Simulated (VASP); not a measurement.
# Li (Fm-3m) in VASP: a series of runs, part 2 of 2

VASP 6.6.1. The steps go on from the part before.

**3. Single point, RPBE**

The input, INCAR:

```
SYSTEM = Li
ALGO     = Normal         ! electronic algorithm
EDIFF    = 1E-6           ! SCF threshold, eV
ENCUT    = 520            ! plane-wave cutoff, eV
GGA      = RP             ! functional
ISIF     = 2              ! what is computed and relaxed
ISMEAR   = -1             ! smearing method
LASPH    = .True.         ! aspherical terms in the spheres
LCHARG   = .False.        ! write CHGCAR
LREAL    = .False.        ! projectors in reciprocal space
LWAVE    = .False.        ! write WAVECAR
NBANDS   = 8              ! bands
NELM     = 80             ! most SCF steps
PREC     = Accurate       ! precision mode
SIGMA    = 0.05           ! smearing width, eV
```

The input, KPOINTS:

```
k-points
0
Gamma
  15 15 15
  0 0 0
```

The input, POSCAR:

```
Li
1.0
    0.0000000000      1.5919386187      1.5919386187
    1.5919386187      0.0000000000      1.5919386187
    1.5919386187      1.5919386187      0.0000000000
Li
1
Direct
    0.0000000000      0.0000000000      0.0000000000
```

Potentials or basis: VASP PAW PBE potentials, release 64 (Li_sv).

Launch:

```sh
> cat potpaw_PBE.64/Li_sv/POTCAR > POTCAR
> mpirun -np 1 vasp_std > vasp.out
```

OUTCAR:

```text
SYSTEM = Li
   EDIFF = 1E-6
   ENCUT = 520
   GGA = RP
   ISIF = 2
   ISMEAR = -1
   LASPH = .True.
   LREAL = .False.
   NELM = 80
   PREC = Accurate

 ion  position               nearest neighbor table
   1  0.000  0.000  0.000-

  LATTYP: Found a face centered cubic cell.
 ALAT       =     3.1838772374

  Lattice vectors:

 A1 = (   0.0000000000,   1.5919386187,   1.5919386187)
 A2 = (   1.5919386187,   0.0000000000,   1.5919386187)
 A3 = (   1.5919386187,   1.5919386187,   0.0000000000)

Analysis of symmetry for initial positions (statically):
=====================================================================
 Subroutine PRICEL returns:
 Original cell was already a primitive cell.

 Routine SETGRP: Setting up the symmetry group for a
 face centered cubic supercell.

 Subroutine GETGRP returns: Found 48 space group operations
 (whereof 48 operations were pure point group operations)
 out of a pool of 48 trial point group operations.

The static configuration has the point symmetry O_h .

Analysis of symmetry for dynamics (positions and initial velocities):
=====================================================================
 Subroutine PRICEL returns:
 Original cell was already a primitive cell.

 Routine SETGRP: Setting up the symmetry group for a
 face centered cubic supercell.

 Subroutine GETGRP returns: Found 48 space group operations
 (whereof 48 operations were pure point group operations)
 out of a pool of 48 trial point group operations.

The dynamic configuration has the point symmetry O_h .

 Subroutine INISYM returns: Found 48 space group operations
 (whereof 48 operations are pure point group operations),
 and found     1 'primitive' translations

----------------------------------------------------------------------------------------

                                     Primitive cell

  volume of cell :       8.0688

  direct lattice vectors                    reciprocal lattice vectors
     0.000000000  1.591938619  1.591938619    -0.314082462  0.314082462  0.314082462
     1.591938619  0.000000000  1.591938619     0.314082462 -0.314082462  0.314082462
     1.591938619  1.591938619  0.000000000     0.314082462  0.314082462 -0.314082462

  length of vectors
     2.251341185  2.251341185  2.251341185     0.544006781  0.544006781  0.544006781

  position of ions in fractional coordinates (direct lattice)
     0.000000000  0.000000000  0.000000000

  ion indices of the primitive-cell ions
   primitive index   ion index
                 1           1

----------------------------------------------------------------------------------------

 KPOINTS: k-points

Automatic generation of k-mesh.
 Grid dimensions read from file:
 generate k-points for:   15   15   15

 Generating k-lattice:

  Cartesian coordinates                     Fractional coordinates (reciprocal lattice)
    -0.020938831  0.020938831  0.020938831     0.066666667  0.000000000  0.000000000
     0.020938831 -0.020938831  0.020938831     0.000000000  0.066666667  0.000000000
     0.020938831  0.020938831 -0.020938831     0.000000000  0.000000000  0.066666667

  Length of vectors
     0.036267119  0.036267119  0.036267119

  Shift w.r.t. Gamma in fractional coordinates (k-lattice)
     0.000000000  0.000000000  0.000000000

 Subroutine IBZKPT returns following result:
 ===========================================

 Found    120 irreducible k-points:

 Following reciprocal coordinates:
            Coordinates               Weight
  0.000000  0.000000  0.000000      1.000000
  0.066667  0.000000  0.000000      8.000000
  0.133333  0.000000  0.000000      8.000000
  0.200000  0.000000  0.000000      8.000000
  0.266667  0.000000  0.000000      8.000000
  0.333333  0.000000  0.000000      8.000000
[... 16 lines left out ...]
  0.133333  0.133333  0.000000      6.000000
  0.200000  0.133333  0.000000     24.000000
 [... further k-points ...]
   k-points           NKPTS =    120   k-points in BZ     NKDIM =    120   number of bands    NBANDS=      8
   number of dos      NEDOS =    301   number of ions     NIONS =      1
   total plane-waves  NPLWV =   5832
   dimension x,y,z NGX =    18 NGY =   18 NGZ =   18
   dimension x,y,z NGXF=    36 NGYF=   36 NGZF=   36
   ions per type =               1
   NGX,Y,Z   is equivalent  to a cutoff of  13.29, 13.29, 13.29 a.u.
   NGXF,Y,Z  is equivalent  to a cutoff of  26.58, 26.58, 26.58 a.u.
 SYSTEM =  Li
   PREC   = accura    normal or accurate (medium, high low for compatibility)
   ISTART =      0    job   : 0-new  1-cont  2-samecut
   ICHARG =      2    charge: 1-file 2-atom 10-const
   ISPIN  =      1    spin polarized calculation?
   LNONCOLLINEAR =      F non collinear calculations
   LSORBIT =      F    spin-orbit coupling
   LASPH  =      T    aspherical Exc in radial PAW
   ENCUT  =  520.0 eV  38.22 Ry    6.18 a.u.   4.19  4.19  4.19*2*pi/ulx,y,z
   NELM   =     80;   NELMIN=  2; NELMDL= -5     # of ELM steps
   EDIFF  = 0.1E-05   stopping-criterion for ELM
   LREAL  =      F    real-space projection
   EDIFFG = 0.1E-04   stopping-criterion for IOM
   NSW    =      0    number of steps for IOM
   IBRION =     -1    ionic relax: 0-MD 1-quasi-New 2-CG
   NFREE  =      0    steps in history (QN), initial steepest desc. (CG)
   ISIF   =      2    stress and relaxation
   ISYM   =      2    0-nonsym 1-usesym 2-fastsym
   POTIM  = 0.5000    time-step for ionic-motion
   TEBEG  =    0.0;   TEEND  =   0.0 temperature during run
   PSTRESS=    0.0 pullay stress
   NELECT =       3.0000    total number of electrons
   NUPDOWN=      -1.0000    fix difference up-down
   EMIN   =  10.00;   EMAX   =-10.00  energy-range for DOS
   EFERMI =   0.00;   METHOD = LEGACY
   ISMEAR =    -1;   SIGMA  =   0.05  broadening in eV -4-tet -1-fermi 0-gaus
   EFERMI_NEDOS =   21; number of points for ismear=-14 and -15
   IALGO  =     38    algorithm
   IMIX   =      4    mixing-type and parameters
     AMIX     =   0.40;   BMIX     =  1.00
     AMIX_MAG =   1.60;   BMIX_MAG =  1.00
  volume/ion in A,a.u.               =       8.07        54.45
  Fermi-wavevector in a.u.,A,eV,Ry     =   1.177187  2.224562 18.854547  1.385770
  Thomas-Fermi vector in A             =   2.313538
   LORBIT       =      0    0 simple, 1 ext, 2 COOP (PROOUT), +10 PAW based schemes
   GGA     = RP    functional components
   LHFCALC =     F    Hartree Fock is set to
   AEXX    =    0.0000 exact exchange contribution
   IVDW    =     0    specifies the selected vdW correction
   LEPSILON=     F    determine dielectric tensor
   LRPA    =     F    only Hartree local field effects (RPA)
 non-spin polarized calculation
  energy-cutoff  :      520.00
  volume of cell :        8.07
 maximum number of plane-waves:       229
 NGX is ok and might be reduce to    18
   NGX =  9   NGY =  9   NGZ =  9

 number of electron       2.9999996 magnetization

 Free energy of the ion-electron system (eV)
  ---------------------------------------------------
  ext. energy  EPLUGINS =         0.00000000
  ---------------------------------------------------
  free energy    TOTEN  =        -0.57544850 eV

  energy without entropy =       -0.57166945  energy(sigma->0) =       -0.57355897

 E-fermi :   4.6877     XC(G=0):  -9.5907

 val. band max:        4.6713623776   @ k =   0.4000   0.3333   0.0000
 cond. band min:       4.6890769863   @ k =  -0.4667   0.1333   0.0000
 fundamental gap:      0.0177146087
 Fermi energy:         4.6876689649

 k-point     1 :       0.0000    0.0000    0.0000
  band No.  band energies     occupation
      1     -41.3574      2.00000
      2       0.6589      2.00000
      3      32.2241      0.00000
      4      32.2241      0.00000
      5      32.2243      0.00000
      6      37.6294      0.00000
      7      37.6294      0.00000
      8      37.6294      0.00000
[... 243 lines left out ...]
 k-point    24 :       0.2000    0.1333    0.0000
  band No.  band energies     occupation
      1     -41.2099      2.00000
      2       1.3991      2.00000
      3      25.0061      0.00000
      4      26.7188      0.00000
      5      31.4155      0.00000
      6      32.8225      0.00000
      7      34.6505      0.00000
      8      44.9685      0.00000

 [... further k-points ...]

------------------------ aborting loop because EDIFF is reached ----------------------------------------

  FORCE on cell =-STRESS in cart. coord.  units (eV):
  Direction    XX          YY          ZZ          XY          YZ          ZX
  --------------------------------------------------------------------------------------
  -------------------------------------------------------------------------------------
  Total        3.1314492      3.1314492      3.1314492     -0.0000000     -0.0000000     -0.0000000
  in kB      621.7946815    621.7946815    621.7946815     -0.0000000     -0.0000000     -0.0000000
  external PRESSURE =     621.7946815 kB  Pullay stress =       0.0000000 kB

 VOLUME and BASIS-vectors are now :
 -----------------------------------------------------------------------------
  energy-cutoff  :      520.00
  volume of cell :        8.07
      direct lattice vectors                 reciprocal lattice vectors
     0.000000000  1.591938619  1.591938619    -0.314082462  0.314082462  0.314082462
     1.591938619  0.000000000  1.591938619     0.314082462 -0.314082462  0.314082462
     1.591938619  1.591938619  0.000000000     0.314082462  0.314082462 -0.314082462

 POSITION                                       TOTAL-FORCE (eV/Angst)
 -----------------------------------------------------------------------------------
      0.00000      0.00000      0.00000        -0.000000     -0.000000      0.000000
 -----------------------------------------------------------------------------------
    total drift:                                0.000000     -0.000000     -0.000000

  FREE ENERGIE OF THE ION-ELECTRON SYSTEM (eV)
  ---------------------------------------------------
  free  energy   TOTEN  =        -0.5754484966 eV

  energy  without entropy=       -0.5716694494  energy(sigma->0) =       -0.57355897
```

Run time: 3.6 s. Hardware: 1 thread of Intel Xeon 6975P-C (Granite Rapids), shared host; peak memory 0.11 GiB.

Results:

| Item | Value |
| --- | --- |
| Free energy | -0.5754 eV |
| Band gap on the k mesh | none (metal or under the smearing width) |

Caveat: the cutoff is under 1.25 times the usual one of these potentials, so pressure, stress and relaxed cells hold a basis-set (Pulay) error; the pressure on the cell as given is tens of GPa; the PAW data sets were made with another functional, which shifts forces and pressure a little.
